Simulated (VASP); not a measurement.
OSZICAR of a VASP run on Pr (space group P6_3/mmc):

OSZICAR:
```
       N       E                     dE             d eps       ncg     rms          rms(c)
DAV:   1     0.263645976193E+03    0.26365E+03   -0.73532E+03  2296   0.129E+03
DAV:   2     0.278973712705E+02   -0.23575E+03   -0.23293E+03  3320   0.406E+02
DAV:   3    -0.106577995653E+02   -0.38555E+02   -0.37207E+02  3886   0.170E+02
DAV:   4    -0.152268829842E+02   -0.45691E+01   -0.44190E+01  4376   0.498E+01
DAV:   5    -0.158704838387E+02   -0.64360E+00   -0.62813E+00  3712   0.140E+01    0.514E+01
DAV:   6    -0.390043623695E+02   -0.23134E+02   -0.49464E+02  3420   0.109E+02    0.501E+01
DAV:   7    -0.504121782089E+01    0.33963E+02   -0.79679E+01  3677   0.789E+01    0.125E+01
DAV:   8    -0.104417544929E+02   -0.54005E+01   -0.47553E+01  4332   0.258E+01    0.139E+01
DAV:   9    -0.108886100023E+02   -0.44686E+00   -0.62139E+00  4101   0.128E+01    0.886E+00
DAV:  10    -0.107922201194E+02    0.96390E-01   -0.17335E+00  4128   0.978E+00    0.463E+00
DAV:  11    -0.108218365086E+02   -0.29616E-01   -0.29932E-01  3928   0.247E+00    0.469E+00
DAV:  12    -0.107813299783E+02    0.40507E-01   -0.15019E-01  4128   0.239E+00    0.501E+00
DAV:  13    -0.108087401600E+02   -0.27410E-01   -0.17415E-01  4288   0.218E+00    0.634E+00
DAV:  14    -0.108484636858E+02   -0.39724E-01   -0.76891E-02  4256   0.113E+00    0.662E+00
DAV:  15    -0.108411405118E+02    0.73232E-02   -0.45691E-01  3768   0.393E+00    0.543E+00
DAV:  16    -0.108778975358E+02   -0.36757E-01   -0.33200E-01  4368   0.252E+00    0.514E+00
DAV:  17    -0.109148237695E+02   -0.36926E-01   -0.26325E-01  4224   0.180E+00    0.511E+00
DAV:  18    -0.109299275542E+02   -0.15104E-01   -0.13126E-01  4160   0.162E+00    0.534E+00
DAV:  19    -0.109355664305E+02   -0.56389E-02   -0.60875E-01  3952   0.422E+00    0.607E+00
DAV:  20    -0.108670416280E+02    0.68525E-01   -0.64391E-01  3901   0.496E+00    0.764E+00
DAV:  21    -0.110403600966E+02   -0.17332E+00   -0.20091E-01  4094   0.308E+00    0.659E+00
DAV:  22    -0.110478152713E+02   -0.74552E-02   -0.79160E-02  4517   0.880E-01    0.670E+00
DAV:  23    -0.109903290593E+02    0.57486E-01   -0.19198E-01  3764   0.297E+00    0.506E+00
DAV:  24    -0.110447229771E+02   -0.54394E-01   -0.64986E-02  4360   0.151E+00    0.496E+00
DAV:  25    -0.109943831331E+02    0.50340E-01   -0.32335E-01  3786   0.404E+00    0.619E+00
DAV:  26    -0.110211837039E+02   -0.26801E-01   -0.73167E-02  4544   0.152E+00    0.664E+00
DAV:  27    -0.110608541101E+02   -0.39670E-01   -0.26183E-02  3837   0.880E-01    0.610E+00
DAV:  28    -0.110359516225E+02    0.24902E-01   -0.22558E-02  4104   0.737E-01    0.627E+00
DAV:  29    -0.110112136211E+02    0.24738E-01   -0.21280E-02  4128   0.743E-01    0.593E+00
DAV:  30    -0.110480897386E+02   -0.36876E-01   -0.11991E-02  3895   0.665E-01    0.531E+00
DAV:  31    -0.110728406436E+02   -0.24751E-01   -0.15167E-02  4160   0.865E-01    0.403E+00
DAV:  32    -0.110834078504E+02   -0.10567E-01   -0.21377E-02  4104   0.106E+00    0.283E+00
DAV:  33    -0.110838602217E+02   -0.45237E-03   -0.70926E-03  4181   0.462E-01    0.229E+00
DAV:  34    -0.110848900944E+02   -0.10299E-02   -0.84784E-03  4544   0.599E-01    0.130E+00
DAV:  35    -0.110860590045E+02   -0.11689E-02   -0.63594E-03  4560   0.468E-01    0.600E-01
DAV:  36    -0.110867553896E+02   -0.69639E-03   -0.35877E-03  4256   0.265E-01    0.314E-01
DAV:  37    -0.110871219199E+02   -0.36653E-03   -0.22061E-03  4528   0.142E-01    0.156E-01
DAV:  38    -0.110873558472E+02   -0.23393E-03   -0.17027E-03  3960   0.740E-02    0.820E-02
DAV:  39    -0.110874992023E+02   -0.14336E-03   -0.17119E-03  4448   0.768E-02    0.472E-02
DAV:  40    -0.110876813879E+02   -0.18219E-03   -0.14551E-03  3552   0.697E-02    0.326E-02
DAV:  41    -0.110878045147E+02   -0.12313E-03   -0.11839E-03  3061   0.381E-02    0.366E-02
DAV:  42    -0.110878893274E+02   -0.84813E-04   -0.10316E-03  4024   0.734E-02    0.373E-02
DAV:  43    -0.110879896622E+02   -0.10033E-03   -0.80221E-04  2826   0.289E-02    0.289E-02
DAV:  44    -0.110880604869E+02   -0.70825E-04   -0.69302E-04  2424   0.269E-02    0.215E-02
DAV:  45    -0.110881272105E+02   -0.66724E-04   -0.64225E-04  2295   0.158E-02    0.200E-02
DAV:  46    -0.110881906884E+02   -0.63478E-04   -0.60877E-04  2181   0.167E-02    0.206E-02
DAV:  47    -0.110882484729E+02   -0.57784E-04   -0.55890E-04  2205   0.133E-02    0.190E-02
DAV:  48    -0.110883006926E+02   -0.52220E-04   -0.50786E-04  2116   0.147E-02    0.198E-02
DAV:  49    -0.110883496351E+02   -0.48943E-04   -0.47100E-04  2049   0.107E-02    0.194E-02
DAV:  50    -0.110883939743E+02   -0.44339E-04   -0.43392E-04  1921   0.104E-02    0.202E-02
DAV:  51    -0.110884365993E+02   -0.42625E-04   -0.40808E-04  1950   0.952E-03    0.202E-02
DAV:  52    -0.110884738227E+02   -0.37223E-04   -0.38039E-04  1935   0.123E-02    0.206E-02
DAV:  53    -0.110885087687E+02   -0.34946E-04   -0.34004E-04  1887   0.110E-02    0.177E-02
DAV:  54    -0.110885433186E+02   -0.34550E-04   -0.32211E-04  1887   0.106E-02    0.167E-02
DAV:  55    -0.110885758434E+02   -0.32525E-04   -0.31006E-04  1831   0.112E-02    0.177E-02
DAV:  56    -0.110886028186E+02   -0.26975E-04   -0.28478E-04  1782   0.996E-03    0.184E-02
DAV:  57    -0.110886306122E+02   -0.27794E-04   -0.27197E-04  1782   0.839E-03    0.181E-02
DAV:  58    -0.110886565471E+02   -0.25935E-04   -0.25829E-04  1733   0.716E-03    0.193E-02
DAV:  59    -0.110886823212E+02   -0.25774E-04   -0.25200E-04  1701   0.686E-03    0.193E-02
DAV:  60    -0.110887057392E+02   -0.23418E-04   -0.23874E-04  1701   0.628E-03    0.202E-02
DAV:  61    -0.110887287224E+02   -0.22983E-04   -0.23881E-04  1701   0.597E-03    0.208E-02
DAV:  62    -0.110887492369E+02   -0.20515E-04   -0.20386E-04  1685   0.658E-03    0.218E-02
DAV:  63    -0.110887663401E+02   -0.17103E-04   -0.17330E-04  1684   0.500E-03    0.217E-02
DAV:  64    -0.110887811226E+02   -0.14783E-04   -0.15056E-04  1636   0.514E-03    0.223E-02
DAV:  65    -0.110887938407E+02   -0.12718E-04   -0.12874E-04  1644   0.425E-03    0.223E-02
DAV:  66    -0.110888048146E+02   -0.10974E-04   -0.11178E-04  1641   0.428E-03    0.228E-02
DAV:  67    -0.110888145570E+02   -0.97424E-05   -0.97099E-05  1623   0.374E-03    0.227E-02
DAV:  68    -0.110888227875E+02   -0.82305E-05   -0.81804E-05  1608   0.344E-03    0.228E-02
DAV:  69    -0.110888294839E+02   -0.66965E-05   -0.70162E-05  1592   0.329E-03    0.230E-02
DAV:  70    -0.110888349986E+02   -0.55147E-05   -0.58836E-05  1568   0.306E-03    0.238E-02
DAV:  71    -0.110888401205E+02   -0.51219E-05   -0.49830E-05  1560   0.319E-03    0.236E-02
DAV:  72    -0.110888440626E+02   -0.39421E-05   -0.41439E-05  1554   0.237E-03    0.238E-02
DAV:  73    -0.110888477805E+02   -0.37179E-05   -0.34828E-05  1551   0.330E-03    0.229E-02
DAV:  74    -0.110888509671E+02   -0.31867E-05   -0.29393E-05  1542   0.357E-03    0.221E-02
DAV:  75    -0.110888538512E+02   -0.28841E-05   -0.24587E-05  1542   0.436E-03    0.211E-02
DAV:  76    -0.110888565571E+02   -0.27059E-05   -0.21285E-05  1542   0.539E-03    0.205E-02
DAV:  77    -0.110888582322E+02   -0.16751E-05   -0.18200E-05  1533   0.562E-03    0.202E-02
DAV:  78    -0.110888596737E+02   -0.14415E-05   -0.15681E-05  1533   0.441E-03    0.203E-02
DAV:  79    -0.110888609279E+02   -0.12542E-05   -0.13651E-05  1533   0.424E-03    0.202E-02
DAV:  80    -0.110888621457E+02   -0.12178E-05   -0.12097E-05  1533   0.328E-03    0.202E-02
DAV:  81    -0.110888633147E+02   -0.11690E-05   -0.10706E-05  1533   0.368E-03    0.202E-02
DAV:  82    -0.110888642478E+02   -0.93303E-06   -0.99028E-06  1533   0.363E-03
   1 F= -.11088864E+02 E0= -.10831851E+02  d E =-.514027E+00  mag=     5.8091
```

Problem. Which electronic solver shows in the log?

Solution. It is blocked Davidson (ALGO = Normal, or the opening steps of other solvers). The INCAR had ALGO = Normal.

Problem. How was spin treated?

Solution. Collinear spin (ISPIN = 2): the summary line carries one mag value, 5.81 μB in the cell.

Problem. Can the final energy be trusted as converged?

Solution. Only in part. Self-consistency was reached, but with too few bands: the highest one is occupied at some k-points, so the energy and moment can't be trusted until the run is repeated with more bands. It stopped with EDIFF = 1E-6, NELM = 100 (PBE GGA, plane waves, VASP's PBE PAW potentials (set 64)).

The structure was generated: Pr was put into an ordered model structure, which need not be its known phase. The cell was not relaxed at this level. VASP warned that the highest band is occupied, so more bands are needed.
